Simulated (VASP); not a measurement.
Output of a VASP run:

File OSZICAR:
```
       N       E                     dE             d eps       ncg     rms          rms(c)
DAV:   1     0.106313890875E+03    0.10631E+03   -0.71685E+03   936   0.789E+02
DAV:   2    -0.929376924254E+01   -0.11561E+03   -0.11261E+03  1200   0.163E+02
DAV:   3    -0.185644525407E+02   -0.92707E+01   -0.91703E+01  1124   0.475E+01
DAV:   4    -0.188094659368E+02   -0.24501E+00   -0.24359E+00  1336   0.861E+00
DAV:   5    -0.188139955832E+02   -0.45296E-02   -0.45199E-02  1164   0.124E+00    0.101E+01
DAV:   6    -0.186973657545E+02    0.11663E+00   -0.27447E-01  1088   0.257E+00    0.693E+00
DAV:   7    -0.186968205830E+02    0.54517E-03   -0.11241E-01  1132   0.162E+00    0.315E+00
DAV:   8    -0.187011364990E+02   -0.43159E-02   -0.17414E-02  1208   0.671E-01    0.653E-01
DAV:   9    -0.186993578764E+02    0.17786E-02   -0.49589E-03  1232   0.382E-01    0.371E-01
DAV:  10    -0.186995063313E+02   -0.14845E-03   -0.27768E-03  1088   0.228E-01    0.149E-01
DAV:  11    -0.186995737244E+02   -0.67393E-04   -0.20615E-04  1064   0.905E-02    0.584E-02
DAV:  12    -0.186995857294E+02   -0.12005E-04   -0.31385E-05  1128   0.299E-02    0.323E-02
DAV:  13    -0.186995948658E+02   -0.91364E-05   -0.67093E-06  1080   0.150E-02    0.129E-02
DAV:  14    -0.186995970585E+02   -0.21927E-05   -0.17014E-06   900   0.744E-03    0.397E-03
DAV:  15    -0.186995973099E+02   -0.25141E-06   -0.51574E-07   600   0.442E-03
   1 F= -.18699597E+02 E0= -.18699159E+02  d E =-.876653E-03  mag=     0.0000    -0.0000    -0.0000
```

### OUTCAR
```
------------------------ aborting loop because EDIFF is reached ----------------------------------------
  FORCE on cell =-STRESS in cart. coord.  units (eV):
  Direction    XX          YY          ZZ          XY          YZ          ZX
  --------------------------------------------------------------------------------------
  Total        3.6280797      3.6280810      3.2925693      0.0000000      0.0000000      0.0000000
  in kB       36.0249281     36.0249415     32.6934858      0.0000000      0.0000000      0.0000000
  external PRESSURE =      34.9144518 kB  Pullay stress =       0.0000000 kB
  volume of cell :      161.36
      direct lattice vectors                 reciprocal lattice vectors
     2.115161000  1.221189000 10.411342000     0.236388625  0.136479011  0.032016366
    -2.115161000  1.221189000 10.411342000    -0.236388625  0.136479011  0.032016366
     0.000000000 -2.442378000 10.411342000     0.000000000 -0.272958022  0.032016366
 POSITION                                       TOTAL-FORCE (eV/Angst)
 -----------------------------------------------------------------------------------
      0.00000      0.00000     18.87160        -0.000000      0.000000      0.146194
      0.00000      0.00000     12.36243        -0.000000     -0.000000     -0.146194
      0.00000      0.00000     24.44197        -0.000000     -0.000000      0.464477
      0.00000      0.00000      6.79206        -0.000000      0.000000     -0.464477
      0.00000      0.00000      0.00000         0.000000      0.000000      0.000000
 -----------------------------------------------------------------------------------
    total drift:                               -0.000000     -0.000000      0.000000
  FREE ENERGIE OF THE ION-ELECTRON SYSTEM (eV)
  ---------------------------------------------------
  free  energy   TOTEN  =       -18.6995973099 eV

  energy  without entropy=      -18.6987206571  energy(sigma->0) =      -18.69915898

 total charge

# of ion       s       p       d       tot
------------------------------------------
    1        1.291   0.987   0.057   2.335
    2        1.291   0.987   0.057   2.335
    3        1.406   1.920   0.029   3.354
    4        1.406   1.920   0.029   3.354
    5        1.388   1.962   0.036   3.386
--------------------------------------------------
tot          6.781   7.776   0.207  14.765

 magnetization (x)

# of ion       s       p       d       tot
------------------------------------------
    1        0.000   0.000   0.000   0.000
    2        0.000   0.000   0.000   0.000
    3        0.000   0.000   0.000   0.000
    4        0.000   0.000   0.000   0.000
    5        0.000  -0.000   0.000  -0.000
--------------------------------------------------
tot          0.000   0.000   0.000   0.000

 magnetization (y)

# of ion       s       p       d       tot
------------------------------------------
    1        0.000   0.000   0.000   0.000
    2        0.000   0.000   0.000   0.000
    3        0.000   0.000   0.000   0.000
    4        0.000   0.000   0.000   0.000
    5        0.000   0.000   0.000   0.000
--------------------------------------------------
tot          0.000   0.000   0.000   0.000

 magnetization (z)

# of ion       s       p       d       tot
------------------------------------------
    1        0.000   0.000   0.000   0.000
    2        0.000   0.000   0.000   0.000
    3        0.000   0.000   0.000   0.000
...
```
(Selected blocks of OUTCAR.)

File POSCAR:
```
Sb2Te3
1
    2.1151610000     1.2211890000    10.4113420000
   -2.1151610000     1.2211890000    10.4113420000
    0.0000000000    -2.4423780000    10.4113420000
Sb Te
2 3
Direct
  0.6042000000   0.6042000000   0.6042000000
  0.3958000000   0.3958000000   0.3958000000
  0.7825430000   0.7825430000   0.7825430000
  0.2174570000   0.2174570000   0.2174570000
  0.0000000000   0.0000000000   0.0000000000
```

Q: Reconstruct the remaining input files.

A: This is not unique; one that fits is the input of the run itself, PBE GGA with spin-orbit coupling, plane waves, VASP's PBE PAW potentials (set 64).

**KPOINTS**
```
Automatic
0
G
4 4 4
```

### INCAR
```
LASPH = .True.   # aspherical one-centre terms
LREAL = .False.
SIGMA = 0.05
PREC = Accurate
SYSTEM = Sb2Te3
LNONCOLLINEAR = .True.
LWAVE = .False.
MAGMOM = 0.0 0.0 0.0 0.0 0.0 0.0 0.0 0.0 0.0 0.0 0.0 0.0 0.0 0.0 0.0
ISIF = 2
LMAXMIX = 4   # l cut-off of mixed one-centre charges
NELM = 100
ENCUT = 300   # plane-wave cut-off (eV)
EDIFF = 1E-6   # SCF stop (eV)
GGA = PE   # PBE
LCHARG = .False.
ISMEAR = 0   # Gaussian
ALGO = Normal   # blocked Davidson
LORBIT = 11
GGA_COMPAT = .False.
LSORBIT = .True.
```

POTCAR, in this order: Sb Te (PBE.64 set). Program: vasp_ncl.

The structure comes from a computed database's Sb2Te3 entry, with its cell scaled, so the pressure and forces aren't those of the entry's own cell; how it stands against other phases isn't given here. The cell was not relaxed at this level. The k-mesh is coarse (spacing up to 0.43 per Å, 2π included), so the numbers may not be converged in it. The run is one of a series of settings (GGA_COMPAT = .FALSE., LNONCOLLINEAR = .TRUE., LSORBIT = .TRUE., MAGMOM = 0.0 0.0 0.0 0.0 0.0 0.0 0.0 0.0 0.0 0.0 0.0 0.0 0.0 0.0 0.0, program vasp_ncl against the base run), some of them coarse on purpose.
